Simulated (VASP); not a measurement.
# ZrMnSbF (P4/nmm) in VASP: single point with r2SCAN

Aim: the single point of ZrMnSbF with r2SCAN.

All numbers are computed with VASP 6.6.1; they aren't measurements. Logs are shortened: lines on timing, memory, paths and dates and some standing lists are left out, and cuts for length are marked.

### Step 1. Starting point

Symmetry: P4/nmm, No. 129, tetragonal system. Conventional cell: a = 4.067 Å, b = 4.067 Å, c = 8.962 Å, α = 90.00°, β = 90.00°, γ = 90.00°. Around Zr (site symmetry 4mm) lie 4 F at 2.43 Å. F (site symmetry -4m2) has 4 Zr at 2.43 Å as nearest neighbours. Mn (site symmetry -4m2) has 4 Sb at 2.52 Å and 4 Mn at 2.88 Å as nearest neighbours. Sb (site symmetry 4mm) has 4 Mn at 2.52 Å as nearest neighbours.

The cell was built by a generator and needn't be a form met in nature.

### Step 2. Single point, r2SCAN

POSCAR reads:

```
ZrMnSbF
1.0
    4.0674788500      0.0000000000      0.0000000000
    0.0000000000      4.0674788500      0.0000000000
    0.0000000000      0.0000000000      8.9617795500
Zr F Mn Sb
2 2 2 2
Direct
    0.7500000000      0.7500000000      0.3507900000
    0.2500000000      0.2500000000      0.6492100000
    0.2500000000      0.7500000000      0.5000000000
    0.7500000000      0.2500000000      0.5000000000
    0.2500000000      0.7500000000      0.0000000000
    0.7500000000      0.2500000000      0.0000000000
    0.2500000000      0.2500000000      0.1660400000
    0.7500000000      0.7500000000      0.8339600000
```

INCAR.step1 reads:

```
PREC = Accurate
ENCUT = 520
ISMEAR = 1
SIGMA = 0.0101
LREAL = False
LASPH = True
NELM = 100
NBANDS = 47
GGA = PE
ALGO = Normal
EDIFF = 1E-4
LWAVE = True
LCHARG = False
```

INCAR.step2 reads:

```
PREC = Accurate
ENCUT = 520
EDIFF = 1E-7
ISMEAR = 1
SIGMA = 0.0101
LREAL = False
LASPH = True
NELM = 100
ALGO = Normal
ISIF = 2
LWAVE = False
LCHARG = False
METAGGA = R2SCAN
LMIXTAU = True
NBANDS = 47
ISTART = 1
```

KPOINTS reads:

```
Automatic mesh
0
Gamma
  6 6 3
```

Potentials or basis: VASP PAW PBE potentials, release 64 (Zr_sv, F, Mn_pv, Sb).

Started as:

```bash
cat potpaw_PBE.64/Zr_sv/POTCAR potpaw_PBE.64/F/POTCAR potpaw_PBE.64/Mn_pv/POTCAR potpaw_PBE.64/Sb/POTCAR > POTCAR
cp INCAR.step1 INCAR
mpirun -np 1 vasp_std > vasp.out
cp INCAR.step2 INCAR
mpirun -np 1 vasp_std > vasp.out
```

OUTCAR:

```text
PREC = Accurate
   ENCUT = 520
   EDIFF = 1E-7
   ISMEAR = 1
   LREAL = False
   LASPH = True
   NELM = 100
   ISIF = 2
   METAGGA = R2SCAN
   ISTART = 1

 ion  position               nearest neighbor table
   1  0.750  0.750  0.351-   3 2.43   4 2.43   4 2.43   3 2.43   7 3.32   7 3.32   7 3.32   7 3.32

   2  0.250  0.250  0.649-   3 2.43   4 2.43   3 2.43   4 2.43   8 3.32   8 3.32   8 3.32   8 3.32

   3  0.250  0.750  0.500-   1 2.43   2 2.43   2 2.43   1 2.43
   4  0.750  0.250  0.500-   1 2.43   2 2.43   1 2.43   2 2.43
   5  0.250  0.750  0.000-   7 2.52   8 2.52   7 2.52   8 2.52   6 2.88   6 2.88   6 2.88   6 2.88

   6  0.750  0.250  0.000-   7 2.52   8 2.52   8 2.52   7 2.52   5 2.88   5 2.88   5 2.88   5 2.88

   7  0.250  0.250  0.166-   5 2.52   6 2.52   5 2.52   6 2.52   1 3.32   1 3.32   1 3.32   1 3.32

   8  0.750  0.750  0.834-   5 2.52   6 2.52   6 2.52   5 2.52   2 3.32   2 3.32   2 3.32   2 3.32

  LATTYP: Found a simple tetragonal cell.
 ALAT       =     4.0674788500
 C/A-ratio  =     2.2032762506

  Lattice vectors:

 A1 = (   4.0674788500,   0.0000000000,   0.0000000000)
 A2 = (   0.0000000000,   4.0674788500,   0.0000000000)
 A3 = (   0.0000000000,   0.0000000000,   8.9617795500)

Analysis of symmetry for initial positions (statically):
=====================================================================
 Subroutine PRICEL returns:
 Original cell was already a primitive cell.

 Routine SETGRP: Setting up the symmetry group for a
 simple tetragonal supercell.

 Subroutine GETGRP returns: Found 16 space group operations
 (whereof  4 operations were pure point group operations)
 out of a pool of 16 trial point group operations.

The static configuration has the point symmetry C_2h.
 The point group associated with its full space group is D_4h.

Analysis of symmetry for dynamics (positions and initial velocities):
=====================================================================
 Subroutine PRICEL returns:
 Original cell was already a primitive cell.

 Routine SETGRP: Setting up the symmetry group for a
 simple tetragonal supercell.

 Subroutine GETGRP returns: Found 16 space group operations
 (whereof  4 operations were pure point group operations)
 out of a pool of 16 trial point group operations.

The dynamic configuration has the point symmetry C_2h.
 The point group associated with its full space group is D_4h.

 Subroutine INISYM returns: Found 16 space group operations
 (whereof  4 operations are pure point group operations),
[... 108 lines left out ...]
   NFREE  =      0    steps in history (QN), initial steepest desc. (CG)
   ISIF   =      2    stress and relaxation
   ISYM   =      2    0-nonsym 1-usesym 2-fastsym
   POTIM  = 0.5000    time-step for ionic-motion
   TEBEG  =    0.0;   TEEND  =   0.0 temperature during run
   PSTRESS=    0.0 pullay stress
   NELECT =      74.0000    total number of electrons
   NUPDOWN=      -1.0000    fix difference up-down
   EMIN   =  10.00;   EMAX   =-10.00  energy-range for DOS
   EFERMI =   0.00;   METHOD = LEGACY
   ISMEAR =     1;   SIGMA  =   0.01  broadening in eV -4-tet -1-fermi 0-gaus
   EFERMI_NEDOS =   21; number of points for ismear=-14 and -15
   IALGO  =     38    algorithm
   IMIX   =      4    mixing-type and parameters
     AMIX     =   0.40;   BMIX     =  1.00
     AMIX_MAG =   1.60;   BMIX_MAG =  1.00
  volume/ion in A,a.u.               =      18.53       125.07
  Fermi-wavevector in a.u.,A,eV,Ry     =   1.298585  2.453970 22.943825  1.686324
  Thomas-Fermi vector in A             =   2.429904
   LORBIT       =      0    0 simple, 1 ext, 2 COOP (PROOUT), +10 PAW based schemes
   METAGGA = R2SCAN    functional components
   LHFCALC =     F    Hartree Fock is set to
   AEXX    =    0.0000 exact exchange contribution
   IVDW    =     0    specifies the selected vdW correction
   LEPSILON=     F    determine dielectric tensor
   LRPA    =     F    only Hartree local field effects (RPA)
 non-spin polarized calculation
 Methfessel and Paxton  Order N= 1 SIGMA  =   0.01
  energy-cutoff  :      520.00
  volume of cell :      148.27
 maximum number of plane-waves:      4032
   NGX = 15   NGY = 15   NGZ = 33

 number of electron      74.0000020 magnetization

 Free energy of the ion-electron system (eV)
  ---------------------------------------------------
  ext. energy  EPLUGINS =         0.00000000
  ---------------------------------------------------
  free energy    TOTEN  =      -137.95111219 eV

  energy without entropy =     -137.95114839  energy(sigma->0) =     -137.95112426

 E-fermi :   8.3115     XC(G=0): -11.4386

 val. band max:        8.3057794439   @ k =   0.3333   0.3333   0.3333
 cond. band min:       8.3172166598   @ k =   0.5000   0.0000   0.0000
 fundamental gap:      0.0114372159
 Fermi energy:         8.3114632232

 k-point     1 :       0.0000    0.0000    0.0000
  band No.  band energies     occupation
      1     -44.4025      2.00000
      2     -44.3934      2.00000
      3     -41.1735      2.00000
      4     -41.1504      2.00000
      5     -41.0189      2.00000
      6     -41.0189      2.00000
[... 989 lines left out ...]
     46      10.1644      0.00000
     47      10.2278      0.00000

------------------------ aborting loop because EDIFF is reached ----------------------------------------

  FORCE on cell =-STRESS in cart. coord.  units (eV):
  Direction    XX          YY          ZZ          XY          YZ          ZX
  --------------------------------------------------------------------------------------
  -------------------------------------------------------------------------------------
  Total      -10.6679890    -10.6679890     -9.5139123      0.0000000     -0.0000000      0.0000000
  in kB     -115.2784903   -115.2784903   -102.8075158      0.0000000     -0.0000000      0.0000000
  external PRESSURE =    -111.1214988 kB  Pullay stress =       0.0000000 kB

 VOLUME and BASIS-vectors are now :
 -----------------------------------------------------------------------------
  energy-cutoff  :      520.00
  volume of cell :      148.27
      direct lattice vectors                 reciprocal lattice vectors
     4.067478850  0.000000000  0.000000000     0.245852538  0.000000000  0.000000000
     0.000000000  4.067478850  0.000000000     0.000000000  0.245852538  0.000000000
     0.000000000  0.000000000  8.961779550     0.000000000  0.000000000  0.111584981

 POSITION                                       TOTAL-FORCE (eV/Angst)
 -----------------------------------------------------------------------------------
      3.05061      3.05061      3.14370         0.000000     -0.000000     -2.626219
      1.01687      1.01687      5.81808         0.000000     -0.000000      2.626219
      1.01687      3.05061      4.48089         0.000000     -0.000000     -0.000000
      3.05061      1.01687      4.48089        -0.000000      0.000000      0.000000
      1.01687      3.05061      0.00000        -0.000000      0.000000      0.000000
      3.05061      1.01687      0.00000        -0.000000     -0.000000      0.000000
      1.01687      1.01687      1.48801         0.000000     -0.000000      1.726806
      3.05061      3.05061      7.47377         0.000000     -0.000000     -1.726806
 -----------------------------------------------------------------------------------
    total drift:                                0.000000     -0.000000     -0.000000

  FREE ENERGIE OF THE ION-ELECTRON SYSTEM (eV)
  ---------------------------------------------------
  free  energy   TOTEN  =      -137.9511121889 eV

  energy  without entropy=     -137.9511483918  energy(sigma->0) =     -137.95112426
```

Run time: 10 min. Hardware: 1 thread of Intel Xeon Platinum 8488C (Sapphire Rapids), shared host; peak memory 0.34 GiB.

What came out:

```
Free energy            : -137.9511 eV
Pressure               : -11.1 GPa
Largest force          : 2.626 eV/Å
Band gap on the k mesh : none (metal or under the smearing width)
```

Forces in eV/Å, atoms in the order of the input:
```
Zr   0.000  0.000 -2.626
Zr   0.000  0.000  2.626
F    0.000  0.000  0.000
F    0.000  0.000  0.000
Mn   0.000  0.000  0.000
Mn   0.000  0.000  0.000
Sb   0.000  0.000  1.727
Sb   0.000  0.000 -1.727
```

Caveat: the PAW data sets were made with another functional, which shifts forces and pressure a little; the run has no spin polarisation; semilocal functionals often make such compounds metallic where correlation or magnetic order opens a gap, which also shifts bond lengths.
